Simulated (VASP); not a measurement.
Consider the following.

```xyz
1
Lattice="-1.3915 1.3915 1.3915 1.3915 -1.3915 1.3915 1.3915 1.3915 -1.3915" Properties=species:S:1:pos:R:3 pbc="T T T"
Fe     0.0000     0.0000     0.0000
```
Starting moments (μB, in the order of the record's atoms Fe): 2.1.

Method: PBEsol GGA, VASP's PBE PAW potentials (set 64) (plane waves; VASP 6.6.1). Run with 480 eV cut-off, 22×22×22 Γ-centred mesh, first-order Methfessel-Paxton smearing of 0.10 eV, potentials Fe.

Stress in GPa, positive for a compressed cell; the cube axes lie along x, y and z, and the ions stay on their sites.

```csv
strain,σxx,σyy,σzz
none,1.53,1.53,1.53
εzz = +0.5 %,0.52,0.52,-0.19
εzz = -0.5 %,2.55,2.55,3.23
εzz = +1.0 %,-0.46,-0.46,-1.90
εzz = -1.0 %,3.58,3.58,4.94
εzz = +1.5 %,-1.41,-1.41,-3.56
εzz = -1.5 %,4.58,4.58,6.66
εzz = +2.0 %,-2.30,-2.30,-5.12
εzz = -2.0 %,5.55,5.55,8.43
```

Q: Fit C11 and C12 to these rows, and predict the stress for εzz = -3.0 %.

A: Least squares on Δσ_i = −C11 ε_i − C12 (ε_j + ε_k) over all components shown gives C11 = 340 GPa and C12 = 198 GPa, and so σxx, σyy, σzz = 7.48, 7.48, 11.73 GPa. The run gave 7.40, 7.40, 12.22 GPa; the difference holds the non-linear terms and numerical noise.

Left out are shears, moved atoms, failed runs and, from the fit, strains over 2.0 %.

The compound is Fe in the bcc structure. The spin order is the one that the start imposed; others were not tried in this run.
